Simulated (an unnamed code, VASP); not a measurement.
# WS2 in two plane-wave programs, part 2 of 2

One calculation is typed for both programs; each brings its own data sets. How far apart do they land? Of the first pair: The structure shown is the start of the unnamed-code relaxation below; VASP solves that cell, so the two are compared at the walk's first step.

VASP 6.6.1 and the unnamed code.

So far: The starting structure; the unnamed code: relaxation, PBE; VASP: single point, PBE, start cell, pair 1.

## 4. Comparison

Known differences besides the potentials themselves: the unnamed code cuts the interaction across the vacuum, VASP repeats the sheet with a dipole correction (LDIPOL); the data sets hold 26 valence electrons in the unnamed code (on its default PAW (the set named soft_2) files) and 18 in VASP; the cutoff is 420 eV in the unnamed code and 520 eV in VASP. Total energies have different zeros and are not compared.

Forces (eV/Å; atoms numbered as in POSCAR):

```csv
atom,"unnamed code x, y, z","VASP x, y, z"
W1,"0.000, 0.000, 0.000","0.000, 0.000, 0.000"
S2,"0.000, 0.000, -3.552","0.000, 0.000, -3.626"
S3,"0.000, 0.000, 3.552","0.000, 0.000, 3.626"
```

The forces differ by 35 meV/Å r.m.s., which is 2.0 % of the r.m.s. force of 1.709 eV/Å (both taken over all components). Where the cell holds vacuum, a pressure given here is an average over it and none of the material.

## 5. The unnamed code: relaxation, PBE

This run makes the geometry at which the two programs are then compared.

The structure compared here is the end of the unnamed-code relaxation.

This is the run of step 2 again, met here at its other cell.

## 6. VASP: single point, PBE, relaxed cell, pair 2

The same cell, functional, mesh and smearing now go to VASP, with its own data sets.

Input file INCAR:

```
SYSTEM = WS2
PREC = Accurate
ENCUT = 520
EDIFF = 1E-06
NELM = 120
ISMEAR = -1
SIGMA = 0.02
LREAL = .FALSE.
ALGO = Normal
GGA = PE
NBANDS = 15
LASPH = .TRUE.
LORBIT = 11
LWAVE = .FALSE.
LCHARG = .FALSE.
ISIF = 2
LDIPOL = .TRUE.
IDIPOL = 3
DIPOL = 0.5 0.5 0.5
LVHAR = .TRUE.
GGA_COMPAT = .FALSE.
EFERMI = MIDGAP
NELMDL = -8
```

Input file POSCAR:

```
WS2
1.0
    3.1876840329      0.0000000000      0.0000000000
   -1.5938420165      2.7606153518      0.0000000000
    0.0000000000      0.0000000000     34.2000000000
W S
1 2
Direct
    0.3333333333      0.6666666667      0.5000000000
    0.6666666666      0.3333333334      0.5459500190
    0.6666666666      0.3333333334      0.4540499810
```

Input file KPOINTS:

```
Automatic mesh
0
Gamma
6 6 1
0 0 0
```

The projector-augmented-wave data sets are W and S (PBE family, release 64).

Run with:

```bash
> mpirun -np 1 vasp_std
```

Numbers of over 12 decimals in the logs are rounded to 6 here.

The log of the run:

```text
[... set-up lines as in an earlier step ...]
 entering main loop
       N       E                     dE             d eps       ncg     rms          rms(c)
DAV:   1     0.142447716441E+03    0.14245E+03   -0.54342E+03   210   0.825E+02
DAV:   2    -0.503674426886E+01   -0.14748E+03   -0.13402E+03   366   0.151E+02
DAV:   3    -0.247871117231E+02   -0.19750E+02   -0.19456E+02   302   0.735E+01
DAV:   4    -0.251979585026E+02   -0.41085E+00   -0.40874E+00   281   0.134E+01
[...]
DAV:  24    -0.237209695282E+02   -0.25112E-05   -0.65737E-08   210   0.754E-04    0.219E-04
DAV:  25    -0.237209705633E+02   -0.10351E-05   -0.20662E-08   182   0.431E-04    0.119E-04
DAV:  26    -0.237209710836E+02   -0.52035E-06   -0.12970E-08   196   0.299E-04
   1 F= -.23720971E+02 E0= -.23720971E+02  d E =-.282723E-20
```

OUTCAR, selected parts (step 6):

```text
  Total       -0.2694134     -0.2694134     -0.2404515      0.0000000      0.0000000      0.0000000
  in kB       -1.4342423     -1.4342423     -1.2800614      0.0000000      0.0000000      0.0000000
  external PRESSURE =      -1.3828487 kB  Pullay stress =       0.0000000 kB

 POSITION                                       TOTAL-FORCE (eV/Angst)
 -----------------------------------------------------------------------------------
     -0.00000      1.84041     17.10000         0.000000      0.000000      0.000000
      1.59384      0.92021     18.67149        -0.000000      0.000000     -0.068254
      1.59384      0.92021     15.52851        -0.000000     -0.000000      0.068254
 -----------------------------------------------------------------------------------
    total drift:                                0.000000     -0.000000     -0.000000

  FREE ENERGIE OF THE ION-ELECTRON SYSTEM (eV)
  ---------------------------------------------------
  free  energy   TOTEN  =       -23.7209710836 eV

  energy  without entropy=      -23.7209710836  energy(sigma->0) =      -23.72097108

[... 1 part as in an earlier step ...]

[... 2 further parts left out ...]
[key lines of the parts left out:]
E-fermi :  -2.7685
```

## 7. Side by side

What differs besides the data sets and the points named for the pairs above, as far as they apply: the data sets hold 26 valence electrons in the unnamed code (on its default PAW (the set named soft_2) files) and 18 in VASP. Total energies have different zeros and are not compared.

The two programs side by side:

```csv
quantity,unnamed code,VASP,difference
gap on the k mesh (eV),1.808,1.800,+0.007
```

Forces (eV/Å; atoms numbered as in POSCAR):

```csv
atom,"unnamed code x, y, z","VASP x, y, z"
W1,"0.000, 0.000, 0.000","0.000, 0.000, 0.000"
S2,"0.000, 0.000, -0.004","0.000, 0.000, -0.068"
S3,"0.000, 0.000, 0.004","0.000, 0.000, 0.068"
```

The forces differ by 30 meV/Å r.m.s., where the r.m.s. force is 0.002 eV/Å in the unnamed code and 0.032 eV/Å in VASP: the atoms lie near their places of rest in the unnamed code, so a percentage would say little (all taken over all components). A gap on the mesh is an upper bound, since the band edges may lie between its points; neither run holds spin-orbit coupling, which can move the band edges of a compound of W. Where the cell holds vacuum, a pressure given here is an average over it and none of the material.

## 8. Other set-ups

Further runs change the set-up of one program: the unnamed code's method, potentials or start, or VASP's data sets, cutoff or form of LDA. The table gives the unnamed code less VASP for each quantity, since a change that brings one quantity closer may part another.

```csv
run,r.m.s. force difference (meV/Å),gap on the k mesh (eV)
as above,30,0.0074
VASP with the data sets W_sv and S and a cutoff of 400 eV,2.1,-0.0031
```

## 9. Summary of results

```json
{
 "r.m.s. force difference (single point, PBE, start cell, pair 1)": "2.0 % of the r.m.s. force",
 "r.m.s. force difference (single point, PBE, relaxed cell, pair 2)": "30 meV/Å"
}
```

**Reading.** The r.m.s. force difference is 30 meV/Å (single point, PBE, relaxed cell, pair 2), beyond the 12 meV/Å picked in this series as the mark of a large difference. The data sets hold unlike numbers of valence electrons (26 in the unnamed code and 18 in VASP), so part of the differences may come from the potentials. Single point, PBE, relaxed cell, pair 2, VASP with the data sets W_sv and S and a cutoff of 400 eV: r.m.s. force difference goes from 30 to 2.1 meV/Å; the difference in gap on the k mesh goes from 0.0074 to -0.0031 eV. Such differences can come from data sets, numerical settings and the points named under the comparisons, not from the functional's error against experiment.

[Lines on the potential files, build, host, timing and source positions are cut from VASP's logs without a mark.]

[Logs are printed without paths, hosts, clocks, repeated set-up lines and the standing remarks that a program may print on its own settings, such as how far it seeks lower states.]

[Hosts, paths, dates, database ids (printed as entryN), source tags and the programs' standing remarks are cut or masked in the printed files.]

[VASP runs that did not converge can be left out without a line of their own.]
